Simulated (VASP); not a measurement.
# Ga20As20CO in VASP: single point with PBE+D3(BJ)

Aim: the single point of Ga20As20CO with PBE+D3(BJ).

Everything below comes from runs of VASP 6.6.1. Logs are shortened: lines on timing, memory, paths and dates and some standing lists are left out, and cuts for length are marked.

### 1 The structure

The cell holds a slab with vacuum, 42 atoms: a = 7.995 Å, b = 11.306 Å, c = 23.495 Å, α = 90.00°, β = 90.00°, γ = 90.00°.

The cell was built by a generator and needn't be a form met in nature.

### 2 Single point, PBE+D3(BJ)

The input, INCAR:

```
  PREC = Accurate
  ENCUT = 400
  EDIFF = 1E-7
  ISMEAR = 0
  SIGMA = 0.05
  LREAL = Auto
  LASPH = T
  NELM = 100
  ALGO = Fast
  ISIF = 2
  LWAVE = F
  LCHARG = F
  GGA = PE
  IVDW = 12
  ISYM = 0
```

The input, KPOINTS:

```
regular mesh
0
Gamma
  3 2 1
```

The input, POSCAR:

```
Ga20As20CO
1.0
    7.9945492681      0.0000000000      0.0000000000
    0.0000000000     11.3060000000      0.0000000000
    0.0000000000      0.0000000000     23.4945492681
Ga As C O
20 20 1 1
Direct
    0.0000000000      0.0000000000      0.1064076596
    0.7500000000      0.2500000000      0.1914757872
    0.2500000000      0.2500000000      0.1914757872
    0.5000000000      0.0000000000      0.1064076596
    0.5000000000      0.0000000000      0.2765439149
    0.2500000000      0.2500000000      0.3616120426
    0.7500000000      0.2500000000      0.3616120426
    0.0000000000      0.0000000000      0.2765439149
    0.0000000000      0.0000000000      0.4466801703
    0.5000000000      0.0000000000      0.4466801703
    0.0000000000      0.5000000000      0.1064076596
    0.7500000000      0.7500000000      0.1914757872
    0.2500000000      0.7500000000      0.1914757872
    0.5000000000      0.5000000000      0.1064076596
    0.5000000000      0.5000000000      0.2765439149
    0.2500000000      0.7500000000      0.3616120426
    0.7500000000      0.7500000000      0.3616120426
    0.0000000000      0.5000000000      0.2765439149
    0.0000000000      0.5000000000      0.4466801703
    0.5000000000      0.5000000000      0.4466801703
    0.0000000000      0.3750000000      0.1914757872
    0.5000000000      0.3750000000      0.1914757872
    0.7500000000      0.1250000000      0.1064076596
    0.2500000000      0.1250000000      0.1064076596
    0.5000000000      0.3750000000      0.3616120426
    0.0000000000      0.3750000000      0.3616120426
    0.2500000000      0.1250000000      0.2765439149
    0.7500000000      0.1250000000      0.2765439149
    0.7500000000      0.1250000000      0.4466801703
    0.2500000000      0.1250000000      0.4466801703
    0.0000000000      0.8750000000      0.1914757872
    0.5000000000      0.8750000000      0.1914757872
    0.7500000000      0.6250000000      0.1064076596
    0.2500000000      0.6250000000      0.1064076596
    0.5000000000      0.8750000000      0.3616120426
    0.0000000000      0.8750000000      0.3616120426
    0.2500000000      0.6250000000      0.2765439149
    0.7500000000      0.6250000000      0.2765439149
    0.7500000000      0.6250000000      0.4466801703
    0.2500000000      0.6250000000      0.4466801703
    0.5000000000      0.5000000000      0.5410680206
    0.5000000000      0.5000000000      0.5890503510
```

Potentials or basis: VASP PAW PBE potentials, release 64 (Ga_d, As, C, O).

Command:

```
cat potpaw_PBE.64/Ga_d/POTCAR potpaw_PBE.64/As/POTCAR potpaw_PBE.64/C/POTCAR potpaw_PBE.64/O/POTCAR > POTCAR
mpirun -np 8 vasp_std > vasp.out
```

OUTCAR:

```text
PREC = Accurate
   ENCUT = 400
   EDIFF = 1E-7
   ISMEAR = 0
   LREAL = Auto
   LASPH = T
   NELM = 100
   ISIF = 2
   GGA = PE
   IVDW = 12
   ISYM = 0
 IVDW          = 12

 ion  position               nearest neighbor table
   1  0.000  0.000  0.106-  31 2.45  24 2.45  23 2.45
   2  0.750  0.250  0.191-  23 2.45  22 2.45  21 2.45  28 2.45
   3  0.250  0.250  0.191-  24 2.45  22 2.45  21 2.45  27 2.45
   4  0.500  0.000  0.106-  32 2.45  24 2.45  23 2.45
   5  0.500  0.000  0.277-  27 2.45  28 2.45  35 2.45  32 2.45
   6  0.250  0.250  0.362-  25 2.45  26 2.45  27 2.45  30 2.45
   7  0.750  0.250  0.362-  25 2.45  26 2.45  28 2.45  29 2.45
   8  0.000  0.000  0.277-  27 2.45  28 2.45  36 2.45  31 2.45
   9  0.000  0.000  0.447-  29 2.45  30 2.45  36 2.45
  10  0.500  0.000  0.447-  29 2.45  30 2.45  35 2.45
  11  0.000  0.500  0.106-  21 2.45  33 2.45  34 2.45
  12  0.750  0.750  0.191-  33 2.45  32 2.45  31 2.45  38 2.45
  13  0.250  0.750  0.191-  34 2.45  32 2.45  31 2.45  37 2.45
  14  0.500  0.500  0.106-  22 2.45  33 2.45  34 2.45
  15  0.500  0.500  0.277-  37 2.45  38 2.45  25 2.45  22 2.45
  16  0.250  0.750  0.362-  35 2.45  36 2.45  37 2.45  40 2.45
  17  0.750  0.750  0.362-  35 2.45  36 2.45  38 2.45  39 2.45
[... 8 lines left out ...]
  26  0.000  0.375  0.362-   6 2.45   7 2.45  18 2.45  19 2.45
  27  0.250  0.125  0.277-   5 2.45   8 2.45   6 2.45   3 2.45
  28  0.750  0.125  0.277-   5 2.45   8 2.45   7 2.45   2 2.45
  29  0.750  0.125  0.447-   9 2.45  10 2.45   7 2.45
  30  0.250  0.125  0.447-   9 2.45  10 2.45   6 2.45
  31  0.000  0.875  0.191-   1 2.45  12 2.45  13 2.45   8 2.45
  32  0.500  0.875  0.191-   4 2.45  12 2.45  13 2.45   5 2.45
  33  0.750  0.625  0.106-  12 2.45  11 2.45  14 2.45
  34  0.250  0.625  0.106-  13 2.45  11 2.45  14 2.45
  35  0.500  0.875  0.362-  16 2.45  17 2.45   5 2.45  10 2.45
  36  0.000  0.875  0.362-  16 2.45  17 2.45   8 2.45   9 2.45
  37  0.250  0.625  0.277-  15 2.45  18 2.45  16 2.45  13 2.45
  38  0.750  0.625  0.277-  15 2.45  18 2.45  17 2.45  12 2.45
  39  0.750  0.625  0.447-  19 2.45  20 2.45  17 2.45
  40  0.250  0.625  0.447-  19 2.45  20 2.45  16 2.45
  41  0.500  0.500  0.541-  42 1.13  20 2.22
  42  0.500  0.500  0.589-  41 1.13

IMPORTANT INFORMATION: All symmetrisations will be switched off!
NOSYMM: (Re-)initialisation of all symmetry stuff for point group C_1.

----------------------------------------------------------------------------------------

                                     Primitive cell

  volume of cell :    2123.5871

  direct lattice vectors                    reciprocal lattice vectors
[... 155 lines left out ...]
   TEBEG  =    0.0;   TEEND  =   0.0 temperature during run
   PSTRESS=    0.0 pullay stress
   NELECT =     370.0000    total number of electrons
   NUPDOWN=      -1.0000    fix difference up-down
   EMIN   =  10.00;   EMAX   =-10.00  energy-range for DOS
   EFERMI =   0.00;   METHOD = LEGACY
   ISMEAR =     0;   SIGMA  =   0.05  broadening in eV -4-tet -1-fermi 0-gaus
   EFERMI_NEDOS =   21; number of points for ismear=-14 and -15
   IALGO  =     68    algorithm
   IMIX   =      4    mixing-type and parameters
     AMIX     =   0.40;   BMIX     =  1.00
     AMIX_MAG =   1.60;   BMIX_MAG =  1.00
  volume/ion in A,a.u.               =      50.56       341.21
  Fermi-wavevector in a.u.,A,eV,Ry     =   0.914363  1.727896 11.375286  0.836060
  Thomas-Fermi vector in A             =   2.038981
   LORBIT       =      0    0 simple, 1 ext, 2 COOP (PROOUT), +10 PAW based schemes
   GGA     = PE    functional components
   LHFCALC =     F    Hartree Fock is set to
   AEXX    =    0.0000 exact exchange contribution
   IVDW    =    12    specifies the selected vdW correction
   LEPSILON=     F    determine dielectric tensor
   LRPA    =     F    only Hartree local field effects (RPA)
 non-spin polarized calculation
 RMM-DIIS sequential band-by-band and
 Gauss-broadening in eV      SIGMA  =   0.05
  energy-cutoff  :      400.00
  volume of cell :     2123.59
 maximum number of plane-waves:     38616
 NGX is ok and might be reduce to    54
   NGX = 27   NGY = 37   NGZ = 77

 number of electron     369.9999864 magnetization

 Free energy of the ion-electron system (eV)
  ---------------------------------------------------
  ext. energy  EPLUGINS =         0.00000000
  ---------------------------------------------------
  free energy    TOTEN  =      -167.98601721 eV

  energy without entropy =     -167.96763846  energy(sigma->0) =     -167.97682784

 E-fermi :  -0.9486     XC(G=0):  -4.8767

 val. band max:       -0.9720486266   @ k =   0.0000   0.0000   0.0000
 cond. band min:      -0.6335986205   @ k =   0.3333   0.5000   0.0000
 fundamental gap:      0.3384500061
 Fermi energy:        -0.9485992411

 k-point     1 :       0.0000    0.0000    0.0000
  band No.  band energies     occupation
      1     -26.5950      2.00000
      2     -16.0208      2.00000
      3     -15.9769      2.00000
      4     -15.9434      2.00000
      5     -15.9355      2.00000
      6     -15.9313      2.00000
[... 789 lines left out ...]
    196       1.5435      0.00000
    197       1.5778      0.00000
 [bands above 197 left out]

------------------------ aborting loop because EDIFF is reached ----------------------------------------

 Edisp (eV)  -10.08481

 E8    (eV) :    -4.6196

  FORCE on cell =-STRESS in cart. coord.  units (eV):
  Direction    XX          YY          ZZ          XY          YZ          ZX
  --------------------------------------------------------------------------------------
  -------------------------------------------------------------------------------------
  Total      -1.20640    -4.18475    13.55645    -0.00000    -0.46773    -0.00000
  in kB      -0.91019    -3.15726    10.22790    -0.00000    -0.35289    -0.00000
  external pressure =        2.05 kB  Pullay stress =        0.00 kB

 VOLUME and BASIS-vectors are now :
 -----------------------------------------------------------------------------
  energy-cutoff  :      400.00
  volume of cell :     2123.59
      direct lattice vectors                 reciprocal lattice vectors
     7.994549268  0.000000000  0.000000000     0.125085226  0.000000000  0.000000000
     0.000000000 11.306000000  0.000000000     0.000000000  0.088448611  0.000000000
     0.000000000  0.000000000 23.494549268     0.000000000  0.000000000  0.042563064

 POSITION                                       TOTAL-FORCE (eV/Angst)
 -----------------------------------------------------------------------------------
      0.00000      0.00000      2.50000        -0.000000      0.939428      1.035757
      5.99591      2.82650      4.49864        -0.002209     -0.419004      0.267937
      1.99864      2.82650      4.49864         0.002210     -0.419004      0.267937
      3.99727      0.00000      2.50000         0.000000      0.941352      1.011754
      3.99727      0.00000      6.49727        -0.000000      0.484392      0.015229
      1.99864      2.82650      8.49591         0.000731     -0.443908     -0.242680
[... 34 lines left out ...]
      3.99727      5.65300     12.71215        -0.000000     -0.577764     -2.559470
      3.99727      5.65300     13.83947        -0.000001      0.222566      2.288653
 -----------------------------------------------------------------------------------
    total drift:                               -0.000001     -0.012887     -0.115473

  FREE ENERGIE OF THE ION-ELECTRON SYSTEM (eV)
  ---------------------------------------------------
  free  energy   TOTEN  =      -178.0708263778 eV

  energy  without entropy=     -178.0524476270  energy(sigma->0) =     -178.06163700
```

OSZICAR:

```text
N       E                     dE             d eps       ncg     rms          rms(c)
DAV:   1     0.303423352470E+04    0.30342E+04   -0.13806E+05  1912   0.145E+03
DAV:   2     0.319066190902E+03   -0.27152E+04   -0.26068E+04  2280   0.381E+02
DAV:   3    -0.134908902623E+03   -0.45398E+03   -0.44147E+03  2248   0.159E+02
[... 20 lines left out ...]
RMM:  24    -0.167986016554E+03   -0.20307E-05   -0.36230E-07  1462   0.726E-04    0.124E-04
RMM:  25    -0.167986016785E+03   -0.23083E-06   -0.93621E-08  1405   0.537E-04    0.785E-05
RMM:  26    -0.167986017019E+03   -0.23405E-06   -0.45931E-08  1365   0.404E-04    0.324E-05
RMM:  27    -0.167986017178E+03   -0.15892E-06   -0.22539E-08  1234   0.309E-04    0.178E-05
RMM:  28    -0.167986017214E+03   -0.35834E-07   -0.12443E-08  1073   0.265E-04
   1 F= -.17807083E+03 E0= -.17806164E+03  d E =-.183788E-01
```

stdout:

```text
POSCAR found type information on POSCAR GaAsC O
 POSCAR found :  4 types and      42 ions
 scaLAPACK will be used
 -----------------------------------------------------------------------------
|                                                                             |
|           W    W    AA    RRRRR   N    N  II  N    N   GGGG   !!!           |
|           W    W   A  A   R    R  NN   N  II  NN   N  G    G  !!!           |
|           W    W  A    A  R    R  N N  N  II  N N  N  G       !!!           |
|           W WW W  AAAAAA  RRRRR   N  N N  II  N  N N  G  GGG   !            |
|           WW  WW  A    A  R   R   N   NN  II  N   NN  G    G                |
|           W    W  A    A  R    R  N    N  II  N    N   GGGG   !!!           |
|                                                                             |
|     For optimal performance we recommend to set                             |
|     This setting can greatly improve the performance of VASP for DFT.       |
|     The default, NCORE=1 might be grossly inefficient on modern             |
|     multi-core architectures or massively parallel machines. Do your        |
|     Unfortunately you need to use the default for GW and RPA                |
|     calculations (for HF NCORE is supported but not extensively tested      |
|     yet).                                                                   |
|                                                                             |
 -----------------------------------------------------------------------------

 LDA part: xc-table for (Slater+PW92), standard interpolation
 POSCAR, INCAR and KPOINTS ok, starting setup
 FFT: planning ... GRIDC
 FFT: planning ... GRID_SOFT
 FFT: planning ... GRID
 WAVECAR not read
 entering main loop
```

Run time: 9 min. Hardware: 8 MPI ranks of Intel Xeon 6975P-C (Granite Rapids), shared host; peak memory 0.52 GiB.

Results:

```yaml
Free_energy: -178.0708 eV
Largest_force: 2.624 eV/Å
Band_gap_on_the_k_mesh: none (metal or under the smearing width)
Dispersion_energy_per_atom: -0.240 eV
```

Forces in eV/Å, atoms in the order of the input:
```
Ga   0.000  0.939  1.036
Ga  -0.002 -0.419  0.268
Ga   0.002 -0.419  0.268
Ga   0.000  0.941  1.012
Ga   0.000  0.484  0.015
Ga   0.001 -0.444 -0.243
Ga  -0.001 -0.444 -0.243
Ga   0.000  0.476  0.062
Ga   0.000  0.927 -1.035
Ga   0.000  0.954 -1.042
Ga   0.000  0.944  1.036
Ga   0.007 -0.425  0.270
Ga  -0.007 -0.425  0.270
Ga   0.000  0.954  1.070
Ga   0.000  0.497  0.029
Ga  -0.107 -0.407 -0.144
Ga   0.107 -0.407 -0.144
Ga   0.000  0.479 -0.010
Ga   0.000  0.895 -0.933
Ga   0.000  1.107 -0.611
As   0.000 -0.609 -0.348
As   0.000 -0.635 -0.392
As   0.000 -0.127 -1.430
As   0.000 -0.127 -1.430
As   0.000 -0.755  0.312
As   0.000 -0.568  0.356
As  -0.001 -0.024 -0.020
As   0.001 -0.024 -0.020
As  -0.004 -0.112  1.439
As   0.004 -0.112  1.439
As   0.000 -0.618 -0.356
As   0.000 -0.618 -0.337
As  -0.010 -0.128 -1.441
As   0.010 -0.128 -1.441
As   0.000 -0.611  0.348
As   0.000 -0.597  0.256
As  -0.011 -0.040 -0.014
As   0.011 -0.040 -0.014
As  -0.014  0.008  1.216
As   0.014  0.008  1.216
C    0.000 -0.578 -2.559
O    0.000  0.223  2.289
```

Levels at points of the mesh, in eV from the Fermi level:
| k point | band 182 | band 183 | band 184 | band 185 | band 186 | band 187 | band 188 | band 189 |
| --- | --- | --- | --- | --- | --- | --- | --- | --- |
| (0.00, 0.00, 0.00) | -0.23 | -0.16 | -0.04 | -0.03 | -0.02 | 0.34 | 0.46 | 0.55 |
| (0.00, 0.50, 0.00) | -0.10 | -0.07 | -0.05 | -0.03 | 0.32 | 0.42 | 0.72 | 0.75 |

Caveat: the cutoff is under 1.25 times the usual one of these potentials, so pressure, stress and relaxed cells hold a basis-set (Pulay) error; the standard files for N, O and F lose accuracy on very short bonds.
